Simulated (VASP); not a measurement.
OSZICAR of a VASP run on 4H-SiC (space group P6_3mc, 8 atoms in the cell) with ENCUT = 280 eV and a 4×4×4 Γ-centred k-mesh:

OSZICAR:
```
       N       E                     dE             d eps       ncg     rms          rms(c)
DAV:   1     0.460483682588E+02    0.46048E+02   -0.99344E+03   504   0.823E+02
DAV:   2    -0.687870040320E+02   -0.11484E+03   -0.10782E+03   744   0.177E+02
DAV:   3    -0.737392595839E+02   -0.49523E+01   -0.49257E+01   624   0.385E+01
DAV:   4    -0.738048401367E+02   -0.65581E-01   -0.65512E-01   604   0.495E+00
DAV:   5    -0.738064854548E+02   -0.16453E-02   -0.16447E-02   614   0.725E-01    0.184E+01
DAV:   6    -0.667312176297E+02    0.70753E+01   -0.22497E+01   584   0.222E+01    0.858E+00
DAV:   7    -0.663643160887E+02    0.36690E+00   -0.19230E+00   676   0.675E+00    0.318E+00
DAV:   8    -0.662950887611E+02    0.69227E-01   -0.12723E-01   584   0.190E+00    0.890E-01
DAV:   9    -0.662878868123E+02    0.72019E-02   -0.13652E-02   625   0.665E-01    0.169E-01
DAV:  10    -0.662879525940E+02   -0.65782E-04   -0.58702E-04   604   0.150E-01    0.765E-02
DAV:  11    -0.662879613334E+02   -0.87395E-05   -0.20873E-05   617   0.327E-02    0.191E-02
DAV:  12    -0.662879587379E+02    0.25955E-05   -0.41575E-06   596   0.107E-02    0.607E-03
DAV:  13    -0.662879585770E+02    0.16089E-06   -0.10318E-06   362   0.494E-03
   1 F= -.66287959E+02 E0= -.66287959E+02  d E =-.865652E-23
```

**Question.** Which electronic solver shows in the log?

**Answer.** It is blocked Davidson (ALGO = Normal, or the opening steps of other solvers). The INCAR had ALGO = Normal.

**Question.** Can the final energy be trusted as converged?

**Answer.** Only in the electronic loop, not in the basis: the cutoff of 280 eV is too low for carbon (the base run of the series has 400 eV). The loop stopped with EDIFF = 1E-6, NELM = 100 (LDA (Ceperley-Alder, Perdew-Zunger), plane waves, VASP's LDA PAW potentials (set 64)).

The structure comes from a computed database's SiC entry; how it stands against other phases isn't given here. The cell was not relaxed at this level. The k-mesh is coarse (spacing up to 0.59 per Å, 2π included), so the numbers may not be converged in it. The run is one of a series of settings (ENCUT = 280, KPOINTS 4×4×4 Γ-centred mesh against the base run), some of them coarse on purpose.
